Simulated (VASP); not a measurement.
# LaPb3 (Pm-3m) in VASP: further runs, part 2 of 3

VASP 6.6.1. The steps go on from the part before.

**4. Single point, PBEsol (29.06 Å³/atom)**

This run uses another cell than the first one, of 29.06 Å³/atom.

Input file INCAR:

```
  PREC = Accurate
  ENCUT = 520
  EDIFF = 1E-6
  ISMEAR = 0
  SIGMA = 0.05
  LREAL = F
  LASPH = T
  NELM = 60
  ALGO = Normal
  ISIF = 2
  LWAVE = F
  LCHARG = T
  GGA = PS
  LELF = T
  LVHAR = T
  NBANDS = 34
```

Input file KPOINTS:

```
Automatic mesh
0
Gamma
  6 6 6
```

Input file POSCAR:

```
LaPb3
1.0
    4.8802990918      0.0000000000      0.0000000000
    0.0000000000      4.8802990918      0.0000000000
    0.0000000000      0.0000000000      4.8802990918
La Pb
1 3
Direct
    0.0000000000      0.0000000000      0.0000000000
    0.0000000000      0.5000000000      0.5000000000
    0.5000000000      0.5000000000      0.0000000000
    0.5000000000      0.0000000000      0.5000000000
```

Potentials or basis: VASP PAW PBE potentials, release 64 (La, Pb_d).

The run is started by

```bash
cat potpaw_PBE.64/La/POTCAR potpaw_PBE.64/Pb_d/POTCAR > POTCAR
mpirun -np 1 vasp_std > vasp.out
```

OUTCAR:

```text
PREC = Accurate
   ENCUT = 520
   EDIFF = 1E-6
   ISMEAR = 0
   LREAL = F
   LASPH = T
   NELM = 60
   ISIF = 2
   GGA = PS

 ion  position               nearest neighbor table
   1  0.000  0.000  0.000-   2 3.45   3 3.45   4 3.45   2 3.45   4 3.45   2 3.45   3 3.45   2 3.45
                             3 3.45   4 3.45   4 3.45   3 3.45
   2  0.000  0.500  0.500-   1 3.45   3 3.45   4 3.45   1 3.45   3 3.45   1 3.45   4 3.45   1 3.45
                             3 3.45   4 3.45   3 3.45   4 3.45
   3  0.500  0.500  0.000-   1 3.45   2 3.45   4 3.45   2 3.45   4 3.45   1 3.45   4 3.45   4 3.45
                             1 3.45   2 3.45   2 3.45   1 3.45
   4  0.500  0.000  0.500-   1 3.45   2 3.45   3 3.45   1 3.45   3 3.45   2 3.45   3 3.45   3 3.45
                             1 3.45   2 3.45   1 3.45   2 3.45

  LATTYP: Found a simple cubic cell.
 ALAT       =     4.8802990918

  Lattice vectors:

 A1 = (   4.8802990918,   0.0000000000,   0.0000000000)
 A2 = (   0.0000000000,   4.8802990918,   0.0000000000)
 A3 = (   0.0000000000,   0.0000000000,   4.8802990918)

Analysis of symmetry for initial positions (statically):
=====================================================================
 Subroutine PRICEL returns:
 Original cell was already a primitive cell.

 Routine SETGRP: Setting up the symmetry group for a
 simple cubic supercell.

 Subroutine GETGRP returns: Found 48 space group operations
 (whereof 48 operations were pure point group operations)
 out of a pool of 48 trial point group operations.

The static configuration has the point symmetry O_h .

Analysis of symmetry for dynamics (positions and initial velocities):
=====================================================================
 Subroutine PRICEL returns:
 Original cell was already a primitive cell.

 Routine SETGRP: Setting up the symmetry group for a
 simple cubic supercell.

 Subroutine GETGRP returns: Found 48 space group operations
 (whereof 48 operations were pure point group operations)
 out of a pool of 48 trial point group operations.

The dynamic configuration has the point symmetry O_h .

 Subroutine INISYM returns: Found 48 space group operations
 (whereof 48 operations are pure point group operations),
 and found     1 'primitive' translations

----------------------------------------------------------------------------------------

                                     Primitive cell

  volume of cell :     116.2356

  direct lattice vectors                    reciprocal lattice vectors
     4.880299092  0.000000000  0.000000000     0.204905474  0.000000000  0.000000000
     0.000000000  4.880299092  0.000000000     0.000000000  0.204905474  0.000000000
     0.000000000  0.000000000  4.880299092     0.000000000  0.000000000  0.204905474

  length of vectors
     4.880299092  4.880299092  4.880299092     0.204905474  0.204905474  0.204905474

  position of ions in fractional coordinates (direct lattice)
     0.000000000  0.000000000  0.000000000
     0.000000000  0.500000000  0.500000000
     0.500000000  0.500000000  0.000000000
     0.500000000  0.000000000  0.500000000

  ion indices of the primitive-cell ions
   primitive index   ion index
                 1           1
                 2           2
                 3           3
                 4           4
[... 24 lines left out ...]

 Found     20 irreducible k-points:

 Following reciprocal coordinates:
            Coordinates               Weight
  0.000000  0.000000  0.000000      1.000000
  0.166667  0.000000  0.000000      6.000000
  0.333333  0.000000  0.000000      6.000000
  0.500000  0.000000  0.000000      3.000000
  0.166667  0.166667  0.000000     12.000000
  0.333333  0.166667  0.000000     24.000000
[... 12 lines left out ...]
  0.500000  0.500000  0.333333      6.000000
  0.500000  0.500000  0.500000      1.000000
   k-points           NKPTS =     20   k-points in BZ     NKDIM =     20   number of bands    NBANDS=     34
   number of dos      NEDOS =    301   number of ions     NIONS =      4
   total plane-waves  NPLWV =  46656
   dimension x,y,z NGX =    36 NGY =   36 NGZ =   36
   dimension x,y,z NGXF=    72 NGYF=   72 NGZF=   72
   ions per type =               1   3
   NGX,Y,Z   is equivalent  to a cutoff of  12.26, 12.26, 12.26 a.u.
   NGXF,Y,Z  is equivalent  to a cutoff of  24.53, 24.53, 24.53 a.u.
 SYSTEM =  unknown system
   PREC   = accura    normal or accurate (medium, high low for compatibility)
   ISTART =      0    job   : 0-new  1-cont  2-samecut
   ICHARG =      2    charge: 1-file 2-atom 10-const
   ISPIN  =      1    spin polarized calculation?
   LNONCOLLINEAR =      F non collinear calculations
   LSORBIT =      F    spin-orbit coupling
   LASPH  =      T    aspherical Exc in radial PAW
   ENCUT  =  520.0 eV  38.22 Ry    6.18 a.u.   9.07  9.07  9.07*2*pi/ulx,y,z
   NELM   =     60;   NELMIN=  2; NELMDL= -5     # of ELM steps
   EDIFF  = 0.1E-05   stopping-criterion for ELM
   LREAL  =      F    real-space projection
   EDIFFG = 0.1E-04   stopping-criterion for IOM
   NSW    =      0    number of steps for IOM
   IBRION =     -1    ionic relax: 0-MD 1-quasi-New 2-CG
   NFREE  =      0    steps in history (QN), initial steepest desc. (CG)
   ISIF   =      2    stress and relaxation
   ISYM   =      2    0-nonsym 1-usesym 2-fastsym
   POTIM  = 0.5000    time-step for ionic-motion
   TEBEG  =    0.0;   TEEND  =   0.0 temperature during run
   PSTRESS=    0.0 pullay stress
   NELECT =      53.0000    total number of electrons
   NUPDOWN=      -1.0000    fix difference up-down
   EMIN   =  10.00;   EMAX   =-10.00  energy-range for DOS
   EFERMI =   0.00;   METHOD = LEGACY
   ISMEAR =     0;   SIGMA  =   0.05  broadening in eV -4-tet -1-fermi 0-gaus
   EFERMI_NEDOS =   21; number of points for ismear=-14 and -15
   IALGO  =     38    algorithm
   IMIX   =      4    mixing-type and parameters
     AMIX     =   0.40;   BMIX     =  1.00
     AMIX_MAG =   1.60;   BMIX_MAG =  1.00
  volume/ion in A,a.u.               =      29.06       196.10
  Fermi-wavevector in a.u.,A,eV,Ry     =   1.260048  2.381145 21.602248  1.587720
  Thomas-Fermi vector in A             =   2.393577
   LORBIT       =      0    0 simple, 1 ext, 2 COOP (PROOUT), +10 PAW based schemes
   GGA     = PS    functional components
   LHFCALC =     F    Hartree Fock is set to
   AEXX    =    0.0000 exact exchange contribution
   IVDW    =     0    specifies the selected vdW correction
   LEPSILON=     F    determine dielectric tensor
   LRPA    =     F    only Hartree local field effects (RPA)
 non-spin polarized calculation
 Gauss-broadening in eV      SIGMA  =   0.05
  energy-cutoff  :      520.00
  volume of cell :      116.24
 maximum number of plane-waves:      3178
   NGX = 19   NGY = 19   NGZ = 19

 number of electron      53.0000012 magnetization

 Free energy of the ion-electron system (eV)
  ---------------------------------------------------
  ext. energy  EPLUGINS =         0.00000000
  ---------------------------------------------------
  free energy    TOTEN  =       -19.27975268 eV

  energy without entropy =      -19.27735769  energy(sigma->0) =      -19.27855518

 E-fermi :   8.4349     XC(G=0): -10.6003

 val. band max:        8.3050206804   @ k =   0.1667   0.1667   0.0000
 cond. band min:       8.4591322870   @ k =   0.3333   0.0000   0.0000
 fundamental gap:      0.1541116067
 Fermi energy:         8.4348909095

 k-point     1 :       0.0000    0.0000    0.0000
  band No.  band energies     occupation
      1     -24.5817      2.00000
      2      -8.6632      2.00000
      3      -8.6632      2.00000
      4      -8.6632      2.00000
      5      -8.6503      2.00000
      6      -8.4901      2.00000
[... 729 lines left out ...]
     33      10.3201      0.00000
     34      11.1083      0.00000

------------------------ aborting loop because EDIFF is reached ----------------------------------------

  FORCE on cell =-STRESS in cart. coord.  units (eV):
  Direction    XX          YY          ZZ          XY          YZ          ZX
  --------------------------------------------------------------------------------------
  -------------------------------------------------------------------------------------
  Total       -0.2285619     -0.2285619     -0.2285619      0.0000000      0.0000000     -0.0000000
  in kB       -3.1504680     -3.1504680     -3.1504680      0.0000000      0.0000000     -0.0000000
  external PRESSURE =      -3.1504680 kB  Pullay stress =       0.0000000 kB

 VOLUME and BASIS-vectors are now :
 -----------------------------------------------------------------------------
  energy-cutoff  :      520.00
  volume of cell :      116.24
      direct lattice vectors                 reciprocal lattice vectors
     4.880299092  0.000000000  0.000000000     0.204905474  0.000000000  0.000000000
     0.000000000  4.880299092  0.000000000     0.000000000  0.204905474  0.000000000
     0.000000000  0.000000000  4.880299092     0.000000000  0.000000000  0.204905474

 POSITION                                       TOTAL-FORCE (eV/Angst)
 -----------------------------------------------------------------------------------
      0.00000      0.00000      0.00000         0.000000      0.000000      0.000000
      0.00000      2.44015      2.44015         0.000000      0.000000      0.000000
      2.44015      2.44015      0.00000         0.000000      0.000000      0.000000
      2.44015      0.00000      2.44015         0.000000      0.000000      0.000000
 -----------------------------------------------------------------------------------
    total drift:                                0.000000      0.000000      0.000000

  FREE ENERGIE OF THE ION-ELECTRON SYSTEM (eV)
  ---------------------------------------------------
  free  energy   TOTEN  =       -19.2797526762 eV

  energy  without entropy=      -19.2773576903  energy(sigma->0) =      -19.27855518
```

stdout:

```text
POSCAR found type information on POSCAR LaPb
 POSCAR found :  2 types and       4 ions
 scaLAPACK will be used
 -----------------------------------------------------------------------------
|                                                                             |
|                                                                             |
|     You enforced a specific xc type in the INCAR file but a different       |
|     I HOPE YOU KNOW WHAT YOU ARE DOING!                                     |
|                                                                             |
 -----------------------------------------------------------------------------

 LDA part: xc-table for (Slater+PW92), standard interpolation
 POSCAR, INCAR and KPOINTS ok, starting setup
 FFT: planning ... GRIDC
 FFT: planning ... GRID_SOFT
 FFT: planning ... GRID
 WAVECAR not read
 entering main loop
```

Run time: 67 s. Hardware: 1 thread of Oxide Virtual Turin-like, shared host; peak memory 0.22 GiB.

Results:

- Free energy: -19.2798 eV
- Pressure: -0.3 GPa
- Band gap on the k mesh: zero (an odd number of electrons rules out a gap without spin polarisation)

Caveat: the PAW data sets were made with another functional, which shifts forces and pressure a little; spin-orbit coupling is left out, which moves the levels of the heavy elements.

(Continued in part 3 of 3.)

The gap in the log of VASP goes by the Fermi energy; the results here count the filled bands.